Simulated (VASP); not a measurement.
Input:

```xyz
5
Lattice="5.1330 0.0000 0.0000 -2.5665 4.4453 0.0000 0.0000 0.0000 5.2165" Properties=species:S:1:pos:R:3 pbc="T T T"
K      0.0000     2.9635     4.0591
K      2.5665     1.4818     1.1575
Pt     0.0000     0.0000     2.6083
C      0.0000     0.0000     4.5836
C      0.0000     0.0000     0.6329
```

Level of theory: r2SCAN meta-GGA, VASP's PBE PAW potentials (set 64) (plane waves; VASP 6.6.1). Settings: 520 eV cut-off, 9×9×8 Γ-centred mesh, Gaussian smearing of 0.010 eV, potentials K_sv Pt C.

Question: Which forces act on the atoms, in eV/Å?

Answer: 
| atom | Fx | Fy | Fz |
|---|---|---|---|
| K1 | 0.000 | 0.000 | -0.002 |
| K2 | 0.000 | 0.000 | 0.002 |
| Pt3 | 0.000 | 0.000 | 0.000 |
| C4 | 0.000 | 0.000 | -0.228 |
| C5 | 0.000 | 0.000 | 0.228 |

Question: Give the stress tensor in GPa (positive for a compressed cell).

Answer: 
```
-0.04   0.00   0.00
 0.00  -0.04   0.00
 0.00   0.00  -0.56
```
The pressure is its mean diagonal, -0.21 GPa.

The structure comes from a computed database's K2PtC2 entry (P-3m1); how it stands against other phases isn't given here. It was relaxed first.
